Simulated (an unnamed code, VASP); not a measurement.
# WSe2: VASP beside the unnamed code, part 3 of 3

One calculation is typed for both programs; each brings its own data sets. How far apart do they land? The cell is taken from a series of runs on this material, whose earlier steps may have relaxed, scaled, displaced or heated it; both programs get it as it stands.

VASP 6.6.1 and the unnamed code.

So far: Starting point; VASP: zone-centre phonons, PBEsol with D3(BJ).

### Step 3. The unnamed code: zone-centre phonons, PBEsol with D3(BJ)

Level of this step: the unnamed code beside VASP: Kohn-Sham DFT, plane waves, PBEsol with D3(BJ) (unnamed code).

The unnamed code runs on its PAW soft_1 files.

The same cell, functional and mesh now go to the unnamed code, which takes its cutoff from its data sets.

input.yaml

```yaml
crystal:
  lattice:
    - [3.2337920188, 0.0, 0.0]
    - [-1.6168960094, 2.8005460389, 0.0]
    - [0.0, 0.0, 56.4000024]
  atoms:
    - { symbol: W, position: [0.3333333333, 0.6666666667, 0.1762330096] }
    - { symbol: Se, position: [0.6666666667, 0.3333333333, 0.1464206567] }
    - { symbol: Se, position: [0.6666666667, 0.3333333333, 0.2060575098] }
    - { symbol: W, position: [0.6666666667, 0.3333333333, 0.2863475055] }
    - { symbol: Se, position: [0.3333333333, 0.6666666667, 0.2565601349] }
    - { symbol: Se, position: [0.3333333333, 0.6666666667, 0.3161348762] }
    - { symbol: W, position: [0.3333333333, 0.6666666667, 0.3964620015] }
    - { symbol: Se, position: [0.6666666667, 0.3333333333, 0.3666375013] }
    - { symbol: Se, position: [0.6666666667, 0.3333333333, 0.4262743543] }
  periodic: [true, true, false]
kpoints:
  mp_grid: { grid: [9, 9, 1] }
hamiltonian:
  xc: pbesol
  dispersion: d3bj
  pseudopotentials: { kind: paw, paw: { folder: soft_1 }, xc_functional: pbe }
scf:
  occupations: { method: fixed }
output:
  eigenvalues: true
phonons:
  method: dfpt
```

Run with:

```console
$ dft run input.yaml --threads 8 --pin off --max-ram 20480MiB --backend cpu --events-out ev --progress --plain --runs-dir out
```

Numbers of over 12 decimals in the logs are rounded to 6 here.

Log:

```text
Warning: crystal.symmetry: narrowed to the stabiliser of the run's FFT grids — unitary ops 12 → 6. A phonons.method: dfpt run fills in the rows of the dynamical matrix that it does not solve by its symmetry operations, which is exact only for operations that map its FFT grids onto themselves: filled in by any other, the frequencies could depend on the order in which like atoms are typed, or, by more than the grids' own error, on where the crystal sits among the grids' points. Excluded: 6 operations. The run can therefore solve more perturbations, solve them on more k-points, or both, and cost more. [rest of the remark cut]
Engine: dft, aarch64-unknown-linux-gnu
Pseudopotentials: kind: paw
Pseudopotential: W, paw, valence charge 14, recommended cutoff 420 eV (normal), soft_1/W.paw
Pseudopotential: Se, paw, valence charge 16, recommended cutoff 420 eV (normal), soft_1/Se.paw
Functional definition: PBEsol
  exchange = pbesol_x
  correlation = pbesol_c
Crystal: 9 atoms, lattice volume = 510.780 Å³
Basis set: ecut = 420 eV, 10197 PW (Γ), exchange–correlation on 48×48×768 points (8 copies of the dense FFT grid, shifted against one another)
Bands: 83, of which v1, the nominal top of the filled ones, is band 69 counted from 1 (68 counted from 0)
Symmetry: 12 space group operations
k-points: 25 of 81 (irreducible under 2 space group operations, time reversal used)
Non-local potential: W, projectors of the file, l = 0: 3, l = 1: 2, l = 2: 2, l = 3: 1
Non-local potential: Se, projectors of the file, l = 0: 2, l = 1: 2, l = 2: 3, l = 3: 1
PAW form: soft (Blöchl's): semilocal exchange-correlation on the pseudo side does not see the compensation charge
PAW frozen core: W, regenerated for the run's functional, and the local potential with it (the file was generated under x = pbe(κ = 0.804, μ = 0.219515), c = pbe(β = 0.066725))
PAW frozen core: Se, regenerated for the run's functional, and the local potential with it (the file was generated under x = pbe(κ = 0.804, μ = 0.219515), c = pbe(β = 0.066725))
PAW one-centre angular grid: W, 590 points (default); XC on 64 Gauss nodes
PAW one-centre angular grid: Se, 590 points (default); XC on 64 Gauss nodes
Initial density: superposition of atomic densities (neutral atoms: chi_scale 0, normalization atom)
Initial wavefunctions: pseudopotential atomic-orbital guess
Functional: x = pbesol(κ = 0.804, μ = 0.123457), c = pbesol(β = 0.046)
iter 1 solved again at ethr=2.68e-3 eV; its pass at ethr=3.10e-3 eV (dr2=3.70e0 eV) is discarded
SCF iter   1: F=—  HF=-63328.001506 eV  |F-HF|=—  |Δ(HF+E_count)|=         —  Δρ=2.01e-2  dr2=3.68e0  ethr=2.68e-3  ⟨swp⟩=1.8  Hψ=11597  notcnv=0  defer=258
preconditioner: auto → Resta (q_TF=auto, 2.194 Å⁻¹)  ε∞=2.7  [insulator: Δε(μ)=1.073 eV  Ē_g=9.134 eV  n_scr=38 (ndim 8)  ℏωp=12.1 eV  f_vac=0.657  ε∞_Penn≈2.7  vacuum switching on, ρ_ref=6.1e-3 e/Å³]
SCF iter   2: F=—  HF=-63327.133602 eV  |F-HF|=—  |Δ(HF+E_count)|=   8.68e-1  Δρ=1.14e-2  dr2=6.19e-1  ethr=2.67e-3  ⟨swp⟩=3.2  Hψ=3317  notcnv=0  defer=264
SCF iter   3: F=—  HF=-63327.034020 eV  |F-HF|=—  |Δ(HF+E_count)|=   9.96e-2  Δρ=5.63e-3  dr2=5.70e-1  ethr=4.48e-4  ⟨swp⟩=4.1  Hψ=4095  notcnv=0  defer=292
SCF iter   4: F=—  HF=-63326.950978 eV  |F-HF|=—  |Δ(HF+E_count)|=   8.30e-2  Δρ=1.64e-3  dr2=2.40e-2  ethr=4.13e-4  ⟨swp⟩=2.9  Hψ=2637  notcnv=0  defer=294
SCF iter   5: F=—  HF=-63326.955395 eV  |F-HF|=—  |Δ(HF+E_count)|=   4.42e-3  Δρ=9.58e-4  dr2=5.60e-2  ethr=1.74e-5  ⟨swp⟩=4.5  Hψ=3806  notcnv=0  defer=299
SCF iter   6: F=—  HF=-63326.951149 eV  |F-HF|=—  |Δ(HF+E_count)|=   4.25e-3  Δρ=2.66e-4  dr2=3.79e-4  ethr=1.74e-5  ⟨swp⟩=3.8  Hψ=2787  notcnv=0  defer=300
SCF iter   7: F=—  HF=-63326.951515 eV  |F-HF|=—  |Δ(HF+E_count)|=   3.65e-4  Δρ=1.78e-4  dr2=6.27e-4  ethr=2.74e-7  ⟨swp⟩=3.7  Hψ=4617  notcnv=0  defer=299
SCF iter   8: F=—  HF=-63326.951461 eV  |F-HF|=—  |Δ(HF+E_count)|=   5.34e-5  Δρ=9.53e-5  dr2=1.72e-4  ethr=2.74e-7  ⟨swp⟩=3.0  Hψ=3049  notcnv=0  defer=287
SCF iter   9: F=—  HF=-63326.951433 eV  |F-HF|=—  |Δ(HF+E_count)|=   2.79e-5  Δρ=1.94e-5  dr2=3.38e-6  ethr=1.24e-7  ⟨swp⟩=3.1  Hψ=3075  notcnv=0  defer=287
SCF iter  10: F=—  HF=-63326.951462 eV  |F-HF|=—  |Δ(HF+E_count)|=   2.84e-5  Δρ=8.39e-6  dr2=8.07e-7  ethr=2.45e-9  ⟨swp⟩=3.8  Hψ=4659  notcnv=0  defer=288
SCF iter  11: F=—  HF=-63326.951462 eV  |F-HF|=—  |Δ(HF+E_count)|=   1.99e-7  Δρ=2.25e-6  dr2=4.07e-8  ethr=5.85e-10  ⟨swp⟩=3.2  Hψ=3363  notcnv=0  defer=284
SCF iter  12: F=—  HF=-63326.951462 eV  |F-HF|=—  |Δ(HF+E_count)|=   8.64e-8  Δρ=1.57e-6  dr2=3.79e-8  ethr=2.95e-11  ⟨swp⟩=4.1  Hψ=4151  notcnv=0  defer=284
SCF iter  13: F=—  HF=-63326.951462 eV  |F-HF|=—  |Δ(HF+E_count)|=   2.20e-9  Δρ=3.79e-7  dr2=2.21e-9  ethr=2.74e-11  ⟨swp⟩=2.9  Hψ=2718  notcnv=0  defer=282
SCF iter  14: F=—  HF=-63326.951462 eV  |F-HF|=—  |Δ(HF+E_count)|=   4.61e-9  Δρ=1.16e-7  dr2=2.94e-10  ethr=1.60e-12  ⟨swp⟩=3.9  Hψ=3563  notcnv=0  defer=282
SCF iter  15: F=—  HF=-63326.951462 eV  |F-HF|=—  |Δ(HF+E_count)|=  2.47e-10  Δρ=1.10e-7  dr2=6.60e-10  ethr=1.00e-12  ⟨swp⟩=28.4  Hψ=20541  notcnv=0
SCF iter  16: F=—  HF=-63326.951462 eV  |F-HF|=—  |Δ(HF+E_count)|=  6.98e-10  Δρ=5.25e-8  dr2=1.21e-10  ethr=1.00e-12  ⟨swp⟩=1.2  Hψ=1943  notcnv=0
SCF iter  17: F=-63326.951462 eV  HF=-63326.951462 eV  |F-HF|=5.75e-10  |Δ(HF+E_count)|=  1.67e-10  Δρ=1.31e-8  dr2=2.97e-12  ethr=1.00e-12  ⟨swp⟩=8.3  Hψ=10104  notcnv=0
SCF 1 converged in 17 iterations: F = -63326.951462 eV  dr2 = 2.97e-12
  greatest PAW one-centre occupation: 1.000 electrons in one spin orbital (limit 2), on the Se atom at site 4 (counted from 0), in its partial waves of l = 2
DFPT response loops at Γ: preconditioner auto → none (the input reference at scf.mixing.eps_inf says where Resta's filter doesn't serve); β = 0.50; Broyden in place of MSR1
SCF converged after 17 iterations
Free energy (F): -63326.951462 eV
Harris-Foulkes:  -63326.951462 eV  (|F-HF|=5.75e-10)
Internal energy: -63326.951462 eV  (E = F + TS)
E sigma→0 (E₀):  -63326.951462 eV
Fermi energy:    -4.764406 eV
--- Per-component energies (eV) ---
  E_band       = -4979.758962
  E_kinetic    = 1942.076811
  E_local      = -1540924.900946  (includes V_loc(G=0)·N_el)
  E_nonlocal   = -2183.803750
  E_hartree    = 769528.386184
  E_xc         = -1310.787990
  E_vxc        = -1242.913615  (∫ρ·V_xc dr)
  E_paw        = -37870.918236  (= ΣΔE_a)
  E_vpaw       = -1626.987668  (= ΣTr[D̂ρ^β])
  E_aug_tail   = -0.001746  (compensation charges beyond the density's cutoff)
  E_ewald      = 747489.987394
  E_disp       = -3.705468  (pairwise vdW)
  E_core_change = 6.716284  (= ΣΔE_core)
  E_smearing   = -0.000000  (= −TS)
  E_closure    = -0.000000  (closes the sum)
  Σ components = -63326.951462   (vs F -63326.951462, Δ=0.00e0)
--- Band table (eV; the first three rows and the last of 25) ---
  k-point 0: bands = [... 65 lower, -6.1824, -5.9144, -5.0315, -4.7644, -2.0438, -2.0438, -2.0353, -2.0353, ... 10 higher]
  k-point 1: bands = [... 65 lower, -6.0550, -5.8734, -5.2267, -5.1099, -2.5311, -2.4611, -2.3599, -2.3324, ... 10 higher]
  k-point 2: bands = [... 65 lower, -6.3619, -6.0827, -5.9582, -5.9459, -3.3583, -3.0788, -2.7164, -2.6773, ... 10 higher]
  k-point 24: bands = [... 65 lower, -6.7192, -5.8440, -5.7605, -5.7055, -3.6559, -3.2814, -2.7689, -2.5283, ... 10 higher]
  ° read free of the cell's end (the report's vacuum.weakly_bound_levels)
--- Phonons (Γ-DFPT): 18 representative perturbations + reference, on 25 of 81 k-points (Σ response iterations 82) ---
  ASR residual: 1.650e-4 → 0.000e0 eV/Å²; symmetrization residual: 6.732e-5 eV/Å²
  The last average, over the group as it would stand without the narrowing to the FFT grids, took up to 8.669e-5 eV/Å² of the zone centre's force constants
  pairwise dispersion correction: d3bj (s6 = 1.0, s8 = 2.9491, a1 = 0.4466, a2_bohr = 6.1742), with the weights of each atom's references fixed at the reference crystal's, and the forces and stress that the weights' published response gives there kept as a pressure on the atom's counted neighbours (hamiltonian.dispersion)
  ASR residual per site (eV/Å²): 8.33e-5 1.12e-5 6.98e-5 1.65e-4 6.37e-5 7.92e-5 7.06e-5 4.71e-5 5.18e-5
  Γ frequencies (cm⁻¹): 0.00 0.00 0.00 16.60 16.60 27.45 29.14 29.14 48.01 175.21 175.21 176.13 176.13 177.88 177.88 249.12 249.12 249.48 249.48 249.53 249.53 250.15 252.15 256.13 311.44 312.34 313.04
  non-analytic LO–TO correction: not included (Born effective charges unavailable; polar crystals: no LO–TO splitting at Γ)
```

Wall time 8.6 min (8 threads of Arm Neoverse V1, shared host); peak memory 4.4 GiB.

The column dr2 measures how far the density is from self-consistency, as an energy; F and HF (Harris–Foulkes) agree once it is small.

### Step 4. Side by side

Known differences besides the potentials themselves: fixed occupations in the unnamed code, narrow Gaussian smearing in VASP; the unnamed code cuts the interaction across the vacuum, VASP repeats the sheet without a dipole correction; the data sets hold 138 valence electrons in the unnamed code (on its PAW soft_1 files) and 54 in VASP; the cutoff is 420 eV in the unnamed code and 600 eV in VASP; the unnamed code makes its cores anew for this functional, VASP keeps those of its PBE data sets; the unnamed code takes the dispersion share of the force constants at frozen C6 weights, VASP differentiates the full forces; VASP uses finite displacements, the unnamed code perturbation theory. Total energies have different zeros and are not compared.

The two programs side by side:

| quantity | unnamed code | VASP | difference |
| --- | --- | --- | --- |
| optical mode 1 to 2 (cm⁻¹) | 16.6 | 16.5 | +0.1 |
| optical mode 3 (cm⁻¹) | 27.4 | 27.5 | 0.0 |
| optical mode 4 to 5 (cm⁻¹) | 29.1 | 29.2 | -0.1 |
| optical mode 6 (cm⁻¹) | 48.0 | 48.0 | 0.0 |
| optical mode 7 to 8 (cm⁻¹) | 175.2 | 175.9 | -0.37 % |
| optical mode 9 to 10 (cm⁻¹) | 176.1 | 176.8 | -0.36 % |
| optical mode 11 to 12 (cm⁻¹) | 177.9 | 178.5 | -0.36 % |
| optical mode 13 to 14 (cm⁻¹) | 249.1 | 249.9 | -0.30 % |
| optical mode 15 to 18 (cm⁻¹) | 249.5 | 250.2 | -0.29 % |
| optical mode 19 (cm⁻¹) | 250.2 | 252.8 | -1.04 % |
| optical mode 20 (cm⁻¹) | 252.2 | 254.7 | -1.01 % |
| optical mode 21 (cm⁻¹) | 256.1 | 258.6 | -0.97 % |
| optical mode 22 (cm⁻¹) | 311.4 | 312.2 | -0.25 % |
| optical mode 23 (cm⁻¹) | 312.3 | 313.2 | -0.27 % |
| optical mode 24 (cm⁻¹) | 313.0 | 313.9 | -0.27 % |

Modes are paired by rising frequency, not by their patterns, so a pair may set unlike modes beside each other; they are those without the splitting of longitudinal modes. Where the cell holds vacuum, a pressure given here is an average over it and none of the material.

### Step 5. Summary of results

| Item | Value |
| --- | --- |
| r.m.s. difference of the optical zone-centre modes, each program's sorted by frequency (zone-centre phonons, PBEsol with D3(BJ)) | 1.1 cm⁻¹ |
| difference in optical mode 19 (zone-centre phonons, PBEsol with D3(BJ)) | -1.0 % |

In words: The r.m.s. difference of the optical zone-centre modes, each program's sorted by frequency is 1.1 cm⁻¹ (zone-centre phonons, PBEsol with D3(BJ)). The data sets hold unlike numbers of valence electrons (138 in the unnamed code and 54 in VASP), so part of the differences may come from the potentials. Among the rows given in per cent, the largest difference of the zone-centre phonons, PBEsol with D3(BJ) pair is in optical mode 19, -1.0 %. Such differences can come from data sets, numerical settings and the points named under the comparisons, not from the functional's error against experiment.

[Lines on the potential files, build, host, timing and source positions are cut from VASP's logs without a mark.]

[Logs are printed without paths, hosts, clocks, repeated set-up lines and the standing remarks that a program may print on its own settings, such as how far it seeks lower states.]

[Hosts, paths, dates, database ids (printed as entryN), source tags and the programs' standing remarks are cut or masked in the printed files.]

[VASP runs that did not converge can be left out without a line of their own.]
